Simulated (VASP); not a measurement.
# BCH₄SeF: constrained RPA: how the levels kept from screening move one pair's Coulomb integrals

BCH₄SeF, molecule in box, 8 atoms in the cell. PBE, constrained RPA for the effective Coulomb interaction; PAW potentials C_GW, B_GW, F_GW, Se_GW, H_GW (PBE set).

Room added around the molecule (Å): 8; Target states: HOMO and LUMO; Empty bands asked for: 393; Cutoff of the response function (eV): 80.

## Input

INCAR.step1:
```
  ENCUT = 490
  PREC = Accurate
  ISMEAR = -1
  SIGMA = 0.02
  LASPH = True
  EDIFF = 1E-7
  GGA = PE
  ALGO = Normal
  NELM = 150
  LWAVE = True
  LCHARG = False
```

INCAR.step2, as INCAR.step1 but for:
```
- NELM = 150
+ NELM = 40
+ NELMIN = 12
+ NBANDS = 405
+ LOPTICS = True
```

INCAR.step3:
```
  ENCUT = 490
  PREC = Accurate
  ISMEAR = -1
  SIGMA = 0.02
  LASPH = True
  GGA = PE
  ALGO = CRPA
  NBANDS = 408
  ENCUTGW = 80
  PRECFOCK = Fast
  LOCALIZED_BASIS = BLOCH
  LWAVE = False
  LCHARG = False
  NTARGET_STATES = 12 13
```

INCAR.step4, as INCAR.step3 but for:
```
+ NCRPA_BANDS = 12 13
```

INCAR.step5 to INCAR.step6 change the same tag again: NCRPA_BANDS = 11 12 13 14, 10 11 12 13 14 15.

KPOINTS:
```
k-points
0
Gamma
  1 1 1
```

POSCAR:
```
BH4CSeF
1.0
   10.6800000000      0.0000000000      0.0000000000
    0.0000000000     11.6300000000      0.0000000000
    0.0000000000      0.0000000000     10.5200000000
C B F Se H
1 1 1 1 4
Direct
    0.4978417600      0.6093336200      0.5003089400
    0.5354541200      0.4837704200      0.4658602700
    0.6252481300      0.4659974200      0.3804515200
    0.4627949400      0.3437962200      0.5363260500
    0.4659691000      0.6536844400      0.4143108300
    0.4249765900      0.6162983600      0.5722956300
    0.5806320200      0.6562037800      0.5333317500
    0.3747518700      0.4045184800      0.6195484800
```

Commands (each step's output is kept before the next begins):
```
cat potpaw_PBE.64/C_GW/POTCAR potpaw_PBE.64/B_GW/POTCAR potpaw_PBE.64/F_GW/POTCAR potpaw_PBE.64/Se_GW/POTCAR potpaw_PBE.64/H_GW/POTCAR > POTCAR
cp INCAR.step1 INCAR
mpirun -np 4 vasp_std > vasp.out
cp INCAR.step2 INCAR
mpirun -np 4 vasp_std > vasp.out
cp INCAR.step3 INCAR
mpirun -np 4 vasp_std > vasp.out
rm WFULL*.tmp
cp INCAR.step4 INCAR
mpirun -np 4 vasp_std > vasp.out
rm WFULL*.tmp
cp INCAR.step5 INCAR
mpirun -np 4 vasp_std > vasp.out
rm WFULL*.tmp
cp INCAR.step6 INCAR
mpirun -np 4 vasp_std > vasp.out
```

## Result

- Smallest screened Coulomb mean in the table (eV): 6.87
- Largest (eV): 6.93

The same integrals with different levels kept from screening:

| Transitions left out of the screening | Number of target states | Screened Coulomb mean (eV) | Screened exchange between states (eV) | Bare exchange between states (eV) |
|---|---|---|---|---|
| nothing | 2 | 6.87 | 0.42 | 1.10 |
| HOMO and LUMO (bands 12 to 13) | 2 | 6.90 | 0.61 | 1.10 |
| HOMO-1 to LUMO+1 (bands 11 to 14) | 2 | 6.90 | 0.61 | 1.10 |
| HOMO-2 to LUMO+2 (bands 10 to 15) | 2 | 6.93 | 0.62 | 1.10 |

Target levels:

| Band | Energy (eV) | Occupation |
|---|---|---|
| 12 | -6.00 | 1.00 |
| 13 | -0.96 | 0.00 |

Limits: another level lies only 0.14 eV from the targets, so small changes of the settings can swap it in.

VASP 6.6.1 took 322 s on 4 cores (Intel Xeon Platinum 8259CL @ 2.50GHz (Skylake/Cascade Lake)), a shared host.
